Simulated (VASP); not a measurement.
These are r2SCAN meta-GGA, VASP's PBE PAW potentials (set 64) (plane waves; VASP) values and carry that method's errors.

A VASP calculation is set up with these files.

File POSCAR:
```
WN
1
    0.0000000000     2.1710321397     2.1710321397
    2.1710321397    -0.0000000000     2.1710321397
    2.1710321397     2.1710321397     0.0000000000
N W
1 1
Direct
  0.5000000000   0.5000000000   0.5000000000
  0.0000000000   0.0000000000   0.0000000000
```

**KPOINTS_OPT**
```
k-points along high-symmetry lines
10
Line-mode
Reciprocal
  0.000000   0.000000   0.000000 ! GAMMA
  0.500000   0.000000   0.500000 ! X

  0.500000   0.000000   0.500000 ! X
  0.625000   0.250000   0.625000 ! U

  0.375000   0.375000   0.750000 ! K
  0.000000   0.000000   0.000000 ! GAMMA

  0.000000   0.000000   0.000000 ! GAMMA
  0.500000   0.500000   0.500000 ! L

  0.500000   0.500000   0.500000 ! L
  0.500000   0.250000   0.750000 ! W

  0.500000   0.250000   0.750000 ! W
  0.500000   0.000000   0.500000 ! X
```

**KPOINTS**
```
Automatic mesh
0
Gamma
16 16 16
0 0 0
```

**INCAR**
```
! general
SYSTEM  = WN
PREC    = Accurate
ENCUT   = 520
LREAL   = .FALSE.   ! projection in real space or not
LASPH   = .TRUE.   ! aspherical one-centre terms

! electronic loop
EDIFF   = 1E-7   ! SCF stop (eV)
NELM    = 100   ! most electronic steps
ALGO    = Normal
LMAXMIX = 6   ! l cut-off of mixed one-centre charges
LMIXTAU = .TRUE.

! smearing
ISMEAR  = -5   ! tetrahedra, Bloechl

! functional
METAGGA = R2SCAN

! ions
ISIF    = 2   ! forces and stress, cell fixed

! output
LWAVE   = .FALSE.
LCHARG  = .FALSE.
LORBIT  = 11   ! lm-projected
NEDOS   = 601   ! DOS grid
```

POTCAR, in this order: N W_sv (PBE.64 set). Program: vasp_std.

Output of the run:

OSZICAR:
```
       N       E                     dE             d eps       ncg     rms          rms(c)
DAV:   1     0.915240954174E+02    0.91524E+02   -0.10548E+04  3778   0.164E+03
DAV:   2    -0.621156816270E+02   -0.15364E+03   -0.15020E+03  4325   0.425E+02
DAV:   3    -0.680801952827E+02   -0.59645E+01   -0.58530E+01  4539   0.773E+01
DAV:   4    -0.681633925432E+02   -0.83197E-01   -0.78695E-01  4214   0.866E+00
DAV:   5    -0.681640240315E+02   -0.63149E-03   -0.63591E-03  4426   0.786E-01    0.308E+01
DAV:   6    -0.591764483274E+02    0.89876E+01   -0.12262E+01  4590   0.399E+01    0.771E+00
DAV:   7    -0.599487051393E+02   -0.77226E+00   -0.70200E-01  3920   0.898E+00    0.647E+00
DAV:   8    -0.596008129016E+02    0.34789E+00   -0.58707E-01  4300   0.701E+00    0.127E+00
DAV:   9    -0.598516750125E+02   -0.25086E+00   -0.14008E-01  4270   0.360E+00    0.936E-01
DAV:  10    -0.598446053223E+02    0.70697E-02   -0.38428E-02  4345   0.142E+00    0.252E-01
DAV:  11    -0.598492917853E+02   -0.46865E-02   -0.77170E-03  4370   0.874E-01    0.271E-01
DAV:  12    -0.598495577572E+02   -0.26597E-03   -0.47203E-03  4345   0.537E-01    0.659E-02
DAV:  13    -0.598493485021E+02    0.20926E-03   -0.29741E-04  4270   0.189E-01    0.189E-02
DAV:  14    -0.598493819533E+02   -0.33451E-04   -0.65967E-05  4250   0.858E-02    0.709E-03
DAV:  15    -0.598493836084E+02   -0.16551E-05   -0.87704E-06  3840   0.330E-02    0.434E-03
DAV:  16    -0.598493854833E+02   -0.18749E-05   -0.25554E-06  4085   0.155E-02    0.322E-03
DAV:  17    -0.598493832811E+02    0.22022E-05   -0.96846E-07  4250   0.107E-02    0.157E-03
DAV:  18    -0.598493835153E+02   -0.23416E-06   -0.55831E-08  1955   0.276E-03    0.429E-04
DAV:  19    -0.598493835860E+02   -0.70700E-07   -0.93761E-09  1895   0.957E-04
   1 F= -.59849384E+02 E0= -.59849384E+02  d E =0.000000E+00
       N       E                     dE             ncg
```

OUTCAR:
```
------------------------ aborting loop because EDIFF is reached ----------------------------------------
  FORCE on cell =-STRESS in cart. coord.  units (eV):
  Direction    XX          YY          ZZ          XY          YZ          ZX
  --------------------------------------------------------------------------------------
  Total        0.0159247      0.0159247      0.0159247     -0.0000000      0.0000000     -0.0000000
  in kB        1.2466712      1.2466712      1.2466712     -0.0000000      0.0000000     -0.0000000
  external PRESSURE =       1.2466712 kB  Pullay stress =       0.0000000 kB
  volume of cell :       20.47
      direct lattice vectors                 reciprocal lattice vectors
     0.000000000  2.171032140  2.171032140    -0.230305204  0.230305204  0.230305204
     2.171032140  0.000000000  2.171032140     0.230305204 -0.230305204  0.230305204
     2.171032140  2.171032140  0.000000000     0.230305204  0.230305204 -0.230305204
 POSITION                                       TOTAL-FORCE (eV/Angst)
 -----------------------------------------------------------------------------------
      2.17103      2.17103      2.17103        -0.000000     -0.000000     -0.000000
      0.00000      0.00000      0.00000         0.000000      0.000000      0.000000
 -----------------------------------------------------------------------------------
    total drift:                                0.000000     -0.000000     -0.000000
  FREE ENERGIE OF THE ION-ELECTRON SYSTEM (eV)
  ---------------------------------------------------
  free  energy   TOTEN  =       -59.8493835860 eV

  energy  without entropy=      -59.8493835860  energy(sigma->0) =      -59.84938359

 total charge

# of ion       s       p       d       tot
------------------------------------------
    1        1.236   2.556   0.000   3.792
    2        2.263   6.291   3.435  11.989
--------------------------------------------------
tot          3.499   8.846   3.435  15.781
```
(Selected blocks of OUTCAR.)

For a metal the tetrahedron method with Blöchl corrections gives inexact stress and forces.

The structure comes from a measured WN entry (Fm-3m) of the Crystallography Open Database, whose conditions weren't checked. It was relaxed first, which changed the volume by +16 %. The electron count is odd and the run is not spin-polarised, which forces a metal. VASP warned that the highest band is occupied, so more bands are needed.
